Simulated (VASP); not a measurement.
**SnPbS2 (space group R-3m): computed properties**

The numbers are results of LDA (Ceperley-Alder, Perdew-Zunger), VASP's LDA PAW potentials (set 64) (plane waves; VASP 6.6.1), not measurements.

```json
{
 "space_group": "R-3m (166)",
 "cell": "a = b = 4.074 Å, c = 19.971 Å, α = β = 90.00°, γ = 120.00°",
 "volume_per_atom": "23.92 Å³/atom",
 "band gap (over mesh and band path)": "none (metal, semimetal or under 0.01 eV)",
 "band_gap_with_spin_orbit_coupling": "0.37 eV",
 "density": "6.77 g/cm³"
}
```

```yaml
crystal:
  lattice:
    - [2.03700, 1.17606, 6.65701]
    - [-2.03700, 1.17606, 6.65701]
    - [0.00000, -2.35213, 6.65701]
  atoms:
    - { symbol: Sn, position: [0.50000, 0.50000, 0.50000] }
    - { symbol: Pb, position: [0.00000, 0.00000, 0.00000] }
    - { symbol: S, position: [0.24704, 0.24704, 0.24704] }
    - { symbol: S, position: [0.75296, 0.75296, 0.75296] }
```

The path is coarsely sampled, so the gap with spin-orbit coupling, which is direct and lies away from the high-symmetry points, can come out too large. Unless said otherwise, spin-orbit coupling is left out, though it shifts the bands of the heavy elements here.

The structure comes from a computed database's SnPbS2 entry (R-3m); it is a rocksalt-like ordering of Sn and Pb, not the layered orthorhombic structure of the mineral teallite (PbSnS2), and how it stands against other phases isn't given here. It was relaxed first, which changed the volume by -8 %. Symmetry was kept, so distortions that lower it aren't found.
